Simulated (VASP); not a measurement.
Calculation: PBE GGA, VASP's PBE PAW potentials (set 64) (plane waves; VASP).

A VASP calculation is set up with these files.

File KPOINTS:
```
Automatic mesh
0
Gamma
14 14 14
0 0 0
```

**POSCAR**
```
Pt
1.0
  0.0000000000   1.9829815265   1.9829815265
  1.9829815265   0.0000000000   1.9829815265
  1.9829815265   1.9829815265   0.0000000000
Pt
1
direct
  0.0000000000   0.0000000000   0.0000000000
```

INCAR:
```
SIGMA = 0.1   # width (eV)
ISMEAR = 1   # Methfessel-Paxton
EDIFF = 1E-6   # SCF stop (eV)
LREAL = .FALSE.
LWAVE = .FALSE.
NELM = 100   # most electronic steps
ENCUT = 400
IBRION = 2   # conjugate gradients
SYSTEM = Pt
GGA = PE   # PBE
LMAXMIX = 6   # l cut-off of mixed one-centre charges
ISIF = 3
LASPH = .TRUE.   # aspherical one-centre terms
LCHARG = .FALSE.
ALGO = Normal
PREC = Accurate
EDIFFG = -0.01
NSW = 60
```

POTCAR, in this order: Pt (PBE.64 set). Program: vasp_std.

The run wrote:

**OUTCAR**
```
 ion  position               nearest neighbor table
   1  0.000  0.000  0.000-
  LATTYP: Found a face centered cubic cell.
 ALAT       =     3.9659630530
 Subroutine PRICEL returns:
 Original cell was already a primitive cell.
 Subroutine GETGRP returns: Found 48 space group operations
The static configuration has the point symmetry O_h .
The dynamic configuration has the point symmetry O_h .
 Subroutine INISYM returns: Found 48 space group operations
 Subroutine IBZKPT returns following result:
 Found    104 irreducible k-points:

 Following reciprocal coordinates:
            Coordinates               Weight
  0.000000  0.000000  0.000000      1.000000
  0.071429  0.000000  0.000000      8.000000
  0.142857  0.000000  0.000000      8.000000
  0.214286  0.000000  0.000000      8.000000
  0.285714  0.000000  0.000000      8.000000
  0.357143  0.000000  0.000000      8.000000
  0.428571  0.000000  0.000000      8.000000
  0.500000  0.000000  0.000000      4.000000
  0.071429  0.071429  0.000000      6.000000
  0.142857  0.071429  0.000000     24.000000
...
```

File OSZICAR:
```
       N       E                     dE             d eps       ncg     rms          rms(c)
DAV:   1     0.254653086332E+02    0.25465E+02   -0.46803E+03  2160   0.805E+02
DAV:   2    -0.622656026147E+01   -0.31692E+02   -0.30427E+02  1952   0.159E+02
DAV:   3    -0.648398160281E+01   -0.25742E+00   -0.25658E+00  2193   0.142E+01
DAV:   4    -0.648491296254E+01   -0.93136E-03   -0.93133E-03  2162   0.897E-01
DAV:   5    -0.648491898806E+01   -0.60255E-05   -0.60258E-05  2128   0.657E-02    0.117E+01
DAV:   6    -0.614414510575E+01    0.34077E+00   -0.93412E-01  1908   0.870E+00    0.617E+00
DAV:   7    -0.610815419509E+01    0.35991E-01   -0.14486E-01  2019   0.334E+00    0.247E+00
DAV:   8    -0.610492333970E+01    0.32309E-02   -0.41008E-03  2016   0.614E-01    0.459E-01
DAV:   9    -0.610480201720E+01    0.12132E-03   -0.46631E-05  1972   0.716E-02    0.189E-02
DAV:  10    -0.610480675329E+01   -0.47361E-05   -0.20082E-06  2139   0.139E-02    0.295E-03
DAV:  11    -0.610480680060E+01   -0.47311E-07   -0.44732E-08  1009   0.206E-03
   1 F= -.61048068E+01 E0= -.61049285E+01  d E =-.610481E+01
```

OUTCAR:
```
------------------------ aborting loop because EDIFF is reached ----------------------------------------
  FORCE on cell =-STRESS in cart. coord.  units (eV):
  Direction    XX          YY          ZZ          XY          YZ          ZX
  --------------------------------------------------------------------------------------
  Total        0.0047634      0.0047634      0.0047634      0.0000000      0.0000000     -0.0000000
  in kB        0.4893721      0.4893721      0.4893721      0.0000000      0.0000000     -0.0000000
  external PRESSURE =       0.4893721 kB  Pullay stress =       0.0000000 kB
  volume of cell :       15.60
      direct lattice vectors                 reciprocal lattice vectors
     0.000000000  1.982981526  1.982981526    -0.252145566  0.252145566  0.252145566
     1.982981526  0.000000000  1.982981526     0.252145566 -0.252145566  0.252145566
     1.982981526  1.982981526  0.000000000     0.252145566  0.252145566 -0.252145566
 POSITION                                       TOTAL-FORCE (eV/Angst)
 -----------------------------------------------------------------------------------
      0.00000      0.00000      0.00000         0.000000     -0.000000      0.000000
 -----------------------------------------------------------------------------------
    total drift:                                0.000000     -0.000000      0.000000
  FREE ENERGIE OF THE ION-ELECTRON SYSTEM (eV)
  ---------------------------------------------------
  free  energy   TOTEN  =        -6.1048068006 eV

  energy  without entropy=       -6.1051718504  energy(sigma->0) =       -6.10492848

 reached required accuracy - stopping structural energy minimisation
```
(Selected blocks of OUTCAR.)

**OUTCAR**
```
 val. band max:       10.6014213612   @ k =   0.5000   0.3571   0.0714

 cond. band min:      10.6223508646   @ k =   0.4286   0.1429   0.0000


 Fermi energy:        10.6089269632

 k-point     1 :       0.0000    0.0000    0.0000
  band No.  band energies     occupation
      1       0.7873      2.00000
      2       7.0420      2.00000
      3       7.0420      2.00000
      4       7.0420      2.00000
      5       9.0825      2.00000
      6       9.0825      2.00000
      7      25.3591      0.00000
      8      30.1392      0.00000
      9      30.1392      0.00000

 k-point     2 :       0.0714    0.0000    0.0000
  band No.  band energies     occupation
      1       0.9856      2.00000
      2       6.9570      2.00000
      3       7.1188      2.00000
      4       7.1188      2.00000
      5       9.0413      2.00000
      6       9.0413      2.00000
      7      25.6576      0.00000
      8      29.1124      0.00000
      9      30.4364      0.00000

 k-point     3 :       0.1429    0.0000    0.0000
  band No.  band energies     occupation
      1       1.5502      2.00000
      2       6.7633      2.00000
      3       7.2975      2.00000
      4       7.2975      2.00000
      5       8.9811      2.00000
      6       8.9811      2.00000
      7      26.3886      0.00000
      8      27.1732      0.00000
      9      31.2782      0.00000

 k-point     4 :       0.2143    0.0000    0.0000
  band No.  band energies     occupation
      1       2.3635      2.00000
      2       6.6452      2.00000
      3       7.4135      2.00000
      4       7.4135      2.00000
      5       9.0878      2.00000
      6       9.0878      2.00000
      7      24.9412      0.00000
      8      27.0152      0.00000
      9      32.4595      0.00000

 k-point     5 :       0.2857    0.0000    0.0000
  band No.  band energies     occupation
      1       3.1416      2.00000
      2       6.9362      2.00000
      3       7.3409      2.00000
...
```

Unless said otherwise, spin-orbit coupling is left out, though it shifts the bands of the heavy elements here.

The compound is Pt in the fcc structure. It was relaxed first. The start is the result of an earlier pass.
